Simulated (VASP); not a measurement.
Here is the system:

```cif
data_MgS
_chemical_formula_sum 'Mg1 S1'
_space_group_name_H-M_alt 'P 1'
_space_group_IT_number 1
_cell_length_a 3.69341
_cell_length_b 3.69341
_cell_length_c 3.69341
_cell_angle_alpha 60.000
_cell_angle_beta 60.000
_cell_angle_gamma 60.000
loop_
_space_group_symop_operation_xyz
  'x, y, z'
loop_
_atom_site_label
_atom_site_type_symbol
_atom_site_fract_x
_atom_site_fract_y
_atom_site_fract_z
_atom_site_occupancy
Mg1 Mg 0.00000 0.00000 0.00000 1
S1 S 0.50000 0.50000 0.50000 1
```

Computed with PBE GGA, VASP's PBE PAW potentials (set 64) (plane waves; VASP). Numerical set-up: 480 eV cut-off, 8×8×8 Γ-centred mesh, Gaussian smearing of 0.050 eV, potentials Mg S.

Each relaxation starts from this cell; other phases were not tried.

Problem. The cell is relaxed at 1 GPa. What happens?

Solution. The volume per atom goes from 17.81 to 17.58 Å³ (-1.3 %), and the cell becomes a = b = c = 5.2001 Å, α = β = γ = 90.00°, space group Fm-3m. The gap on the mesh goes from 2.75 to 2.78 eV.

Problem. The cell is relaxed at 30 GPa. What happens?

Solution. The volume per atom goes from 17.81 to 13.96 Å³ (-21.6 %), and the cell becomes a = 4.816 Å, b = 4.816 Å, c = 4.816 Å, α = 90.00°, β = 90.00°, γ = 90.00°, space group Fm-3m. The gap on the mesh goes from 2.75 to 3.24 eV.

Failed runs are left out, and for metals the shear rows, which the mesh's noise covers.

The compound is MgS in the rock salt structure.
